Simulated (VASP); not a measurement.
# Al2O3 (Corundum): NMR shieldings

Aim: NMR shielding tensors and field gradients of Al2O3 (Corundum). The cell has space group R-3c. The start is a cell from a database of measured crystal structures.

Program: VASP 6.6.1. Level of theory: PBE; plane waves and PAW (Al, O), in the first sound run; inputs show where later runs differ. Results are calculated unless marked as measured.

**1. Set-up**

It takes space group R-3c (No. 167, trigonal). Conventional cell: a = 4.760 Å, b = 4.760 Å, c = 12.996 Å, α = 90.00°, β = 90.00°, γ = 120.00°. Nearest to Al lie 6 O at 1.85 to 1.97 Å. Nearest to O lie 4 Al at 1.85 to 1.97 Å. Farther neighbours and most contacts between anions are not listed.

**2. Ground state**

A ground-state run shows first whether the cell has a gap, which the next steps need; its size sets how fine their mesh has to be.

INCAR

```
SYSTEM = Al2O3
PREC = Accurate
ENCUT = 520
EDIFF = 1E-07
NELM = 100
ISMEAR = 0
SIGMA = 0.01
LREAL = .FALSE.
ALGO = Normal
GGA = PE
NBANDS = 34
LORBIT = 11
LWAVE = .FALSE.
LCHARG = .FALSE.
KPAR = 4
```

POSCAR

```
Al2O3
1.0
    2.3802500000      1.3742379782      4.3318666667
   -2.3802500000      1.3742379782      4.3318666667
    0.0000000000     -2.7484759565      4.3318666667
Al O
4 6
Direct
    0.3521600000      0.3521600000      0.3521600000
    0.1478400000      0.1478400000      0.1478400000
    0.6478400000      0.6478400000      0.6478400000
    0.8521600000      0.8521600000      0.8521600000
    0.5566800000      0.9433200000      0.2500000000
    0.2500000000      0.5566800000      0.9433200000
    0.9433200000      0.2500000000      0.5566800000
    0.4433200000      0.0566800000      0.7500000000
    0.7500000000      0.4433200000      0.0566800000
    0.0566800000      0.7500000000      0.4433200000
```

KPOINTS

```
Automatic mesh
0
Gamma
6 6 6
0 0 0
```

PAW data sets: Al and O (PBE family, release 64).

Started as:

```bash
mpirun -np 4 vasp_std
```

What it wrote:

```text
[banner, memory and clock lines left out]
running    4 mpi-ranks, on    1 nodes
 distrk:  each k-point on    1 cores,    4 groups
 distr:  one band on    1 cores,    1 groups

 POSCAR found type information on POSCAR AlO
 POSCAR found :  2 types and      10 ions
 LDA part: xc-table for (Slater+PW92), standard interpolation
 POSCAR, INCAR and KPOINTS ok, starting setup
 FFT: planning ... GRIDC
 FFT: planning ... GRID_SOFT
 FFT: planning ... GRID
 WAVECAR not read
 entering main loop
       N       E                     dE             d eps       ncg     rms          rms(c)
DAV:   1     0.230490467942E+03    0.23049E+03   -0.25406E+04  2176   0.134E+03
DAV:   2    -0.700369219507E+02   -0.30053E+03   -0.29006E+03  2782   0.291E+02
DAV:   3    -0.827158867660E+02   -0.12679E+02   -0.12639E+02  2806   0.618E+01
DAV:   4    -0.828135323634E+02   -0.97646E-01   -0.97592E-01  2656   0.625E+00
DAV:   5    -0.828147354069E+02   -0.12030E-02   -0.12029E-02  2764   0.693E-01    0.176E+01
DAV:   6    -0.746885378710E+02    0.81262E+01   -0.29676E+01  2650   0.293E+01    0.598E+00
DAV:   7    -0.747276928055E+02   -0.39155E-01   -0.84175E-01  2636   0.465E+00    0.328E+00
DAV:   8    -0.747468311752E+02   -0.19138E-01   -0.83378E-02  2598   0.225E+00    0.688E-01
DAV:   9    -0.747508676875E+02   -0.40365E-02   -0.21215E-02  2798   0.806E-01    0.315E-01
DAV:  10    -0.747514995654E+02   -0.63188E-03   -0.75800E-04  2448   0.168E-01    0.705E-02
DAV:  11    -0.747514627370E+02    0.36828E-04   -0.36128E-04  2734   0.108E-01    0.223E-02
DAV:  12    -0.747514651338E+02   -0.23967E-05   -0.20921E-05  2562   0.276E-02    0.536E-03
DAV:  13    -0.747514647025E+02    0.43124E-06   -0.31331E-06  2702   0.984E-03    0.118E-03
DAV:  14    -0.747514645942E+02    0.10829E-06   -0.15728E-07  1876   0.248E-03    0.628E-04
DAV:  15    -0.747514646585E+02   -0.64246E-07   -0.15226E-08  1430   0.799E-04
   1 F= -.74751465E+02 E0= -.74751465E+02  d E =-.129585E-41
```

Run time: 18 s. Hardware: 4 MPI ranks of Intel Xeon 6975P-C (Granite Rapids), shared host; peak memory 1.1 GiB.

The logs omit lines about the potential files and the build; timing stands in the text.

Parts of OUTCAR (step 2):

```text
ion  position               nearest neighbor table
   1  0.352  0.352  0.352-   9 1.85  10 1.85   8 1.85   7 1.97   5 1.97   6 1.97   2 2.66   3 2.79
                             3 2.79   3 2.79   2 3.22   2 3.22   2 3.22
   2  0.148  0.148  0.148-  10 1.85   9 1.85   8 1.85   6 1.97   5 1.97   7 1.97   1 2.66   4 2.79
                             4 2.79   4 2.79   1 3.22   1 3.22   1 3.22
   3  0.648  0.648  0.648-   6 1.85   7 1.85   5 1.85  10 1.97   8 1.97   9 1.97   4 2.66   1 2.79
                             1 2.79   1 2.79   4 3.22   4 3.22   4 3.22
   4  0.852  0.852  0.852-   7 1.85   6 1.85   5 1.85   9 1.97   8 1.97  10 1.97   3 2.66   2 2.79
                             2 2.79   2 2.79   3 3.22   3 3.22   3 3.22
   5  0.557  0.943  0.250-   3 1.85   4 1.85   1 1.97   2 1.97
   6  0.250  0.557  0.943-   3 1.85   4 1.85   2 1.97   1 1.97
   7  0.943  0.250  0.557-   4 1.85   3 1.85   1 1.97   2 1.97
   8  0.443  0.057  0.750-   1 1.85   2 1.85   3 1.97   4 1.97
   9  0.750  0.443  0.057-   1 1.85   2 1.85   4 1.97   3 1.97
  10  0.057  0.750  0.443-   2 1.85   1 1.85   3 1.97   4 1.97

  LATTYP: Found a trigonal (rhomboedric) cell.
 ALAT       =     5.1302230849
 COS(alpha) =     0.5694707703

 Subroutine GETGRP returns: Found 12 space group operations
 (whereof  6 operations were pure point group operations)

The static configuration has the point symmetry S_6 .
 The point group associated with its full space group is D_3d.

 Found     32 irreducible k-points:

   k-points           NKPTS =     32   k-points in BZ     NKDIM =     32   number of bands    NBANDS=     34

   dimension x,y,z NGX =    40 NGY =   40 NGZ =   40
   dimension x,y,z NGXF=    80 NGYF=   80 NGZF=   80

   ENCUT  =  520.0 eV  38.22 Ry    6.18 a.u.   9.54  9.54  9.54*2*pi/ulx,y,z

   NELECT =      48.0000    total number of electrons

 k-points in reciprocal lattice and weights: Automatic mesh
   0.00000000  0.00000000  0.00000000       0.005
   0.16666667  0.00000000  0.00000000       0.028
   0.33333333 -0.00000000 -0.00000000       0.028
   0.50000000 -0.00000000 -0.00000000       0.014
   0.16666667  0.16666667  0.00000000       0.028
   0.33333333  0.16666667 -0.00000000       0.056
   0.50000000  0.16666667  0.00000000       0.056
  -0.33333333  0.16666667  0.00000000       0.056
  -0.16666667  0.16666667  0.00000000       0.028
[...]
-0.33333333  0.50000000  0.33333333       0.028
   0.50000000  0.50000000  0.50000000       0.005

 average (electrostatic) potential at core
       1 -71.4552       2 -71.4552       3 -71.4552       4 -71.4552       5 -67.0387
       6 -67.0387       7 -67.0387       8 -67.0387       9 -67.0387      10 -67.0387

 E-fermi :   6.2358

 k-point     1 :       0.0000    0.0000    0.0000
  band No.  band energies     occupation
    ...
     20       5.6493      2.00000
     21       5.6493      2.00000
     22       6.0983      2.00000
     23       6.0983      2.00000
     24       6.1431      2.00000
     25      12.3578      0.00000
     26      15.2808      0.00000
     27      16.8769      0.00000
     28      17.6614      0.00000
     29      17.6614      0.00000
    ...

 k-point     2 :       0.1667    0.0000    0.0000
  band No.  band energies     occupation
    ...
     20       5.2703      2.00000
     21       5.4607      2.00000
     22       5.7979      2.00000
     23       6.0592      2.00000
     24       6.0928      2.00000
     25      12.9883      0.00000
     26      15.7909      0.00000
     27      16.4434      0.00000
     28      17.3637      0.00000
     29      17.3810      0.00000
    ...

 k-point     3 :       0.3333   -0.0000   -0.0000
  band No.  band energies     occupation
    ...
     20       4.7658      2.00000
     21       5.3001      2.00000
     22       5.5945      2.00000
     23       5.9131      2.00000
     24       5.9585      2.00000
     25      14.3025      0.00000
     26      15.9361      0.00000
     27      16.2986      0.00000
     28      16.6654      0.00000
     29      17.0568      0.00000
    ...

  Total        3.9271181      3.9271181      3.5920241      0.0000000     -0.0000000      0.0000000
  in kB       74.0071521     74.0071521     67.6922530      0.0000000     -0.0000000      0.0000000
  external PRESSURE =      71.9021857 kB  Pullay stress =       0.0000000 kB

  energy-cutoff  :      520.00
  volume of cell :       85.02
      direct lattice vectors                 reciprocal lattice vectors
     2.380250000  1.374237978  4.331866667     0.210061968  0.121279334  0.076949121
    -2.380250000  1.374237978  4.331866667    -0.210061968  0.121279334  0.076949121
     0.000000000 -2.748475957  4.331866667     0.000000000 -0.242558668  0.076949121

 POSITION                                       TOTAL-FORCE (eV/Angst)
 -----------------------------------------------------------------------------------
      0.00000     -0.00000      4.57653         0.000000      0.000000     -0.024355
      0.00000     -0.00000      1.92127         0.000000     -0.000000      0.024355
      0.00000     -0.00000      8.41907         0.000000     -0.000000      0.024355
      0.00000     -0.00000     11.07433         0.000000      0.000000     -0.024355
     -0.92030      1.37424      7.58077        -0.026252     -0.000000     -0.000000
     -0.72998     -1.48412      7.58077         0.013126     -0.022735      0.000000
      1.65027      0.10988      7.58077         0.013126      0.022735      0.000000
      0.92030     -1.37424      5.41483         0.026252     -0.000000      0.000000
      0.72998      1.48412      5.41483        -0.013126      0.022735      0.000000
     -1.65027     -0.10988      5.41483        -0.013126     -0.022735      0.000000
 -----------------------------------------------------------------------------------
    total drift:                               -0.000000      0.000000     -0.000000

  FREE ENERGIE OF THE ION-ELECTRON SYSTEM (eV)
  ---------------------------------------------------
  free  energy   TOTEN  =       -74.7514646585 eV

  energy  without entropy=      -74.7514646585  energy(sigma->0) =      -74.75146466

 total charge
# of ion       s       p       d       tot
------------------------------------------
    1        0.312   0.402   0.000   0.714
    2        0.312   0.402   0.000   0.714
    3        0.312   0.402   0.000   0.714
    4        0.312   0.402   0.000   0.714
    5        1.548   3.646   0.000   5.194
    6        1.548   3.646   0.000   5.194
    7        1.548   3.646   0.000   5.194
    8        1.548   3.646   0.000   5.194
    9        1.548   3.646   0.000   5.194
   10        1.548   3.646   0.000   5.194
--------------------------------------------------
tot         10.533  23.486   0.000  34.019

[... 3 further parts left out ...]
```

The gap is read on the k-mesh alone, so it is an upper bound where the band edges lie off the mesh.

Numbers from this step:

```
free energy (TOTEN)            : -74.7515 eV
Fermi energy                   : 6.236 eV
pressure                       : 7.190 GPa
gap on the k-mesh              : 6.215 eV
least direct gap on the k-mesh : 6.215 eV
```

The cell has a gap of 6.21 eV on this mesh and a pressure of +7.2 GPa, which holds the misfit of the given cell and coordinates with this functional, and any error of cutoff, mesh and data sets.

(Part 1 of 5 ends here.)

[Lines on the potential files, build, host, timing and source positions are cut from VASP's logs without a mark.]

[Logs are printed without paths, hosts, clocks, repeated set-up lines and the standing remarks that a program may print on its own settings, such as how far it seeks lower states.]

[Hosts, paths, dates, database ids (printed as entryN), source tags and the programs' standing remarks are cut or masked in the printed files.]
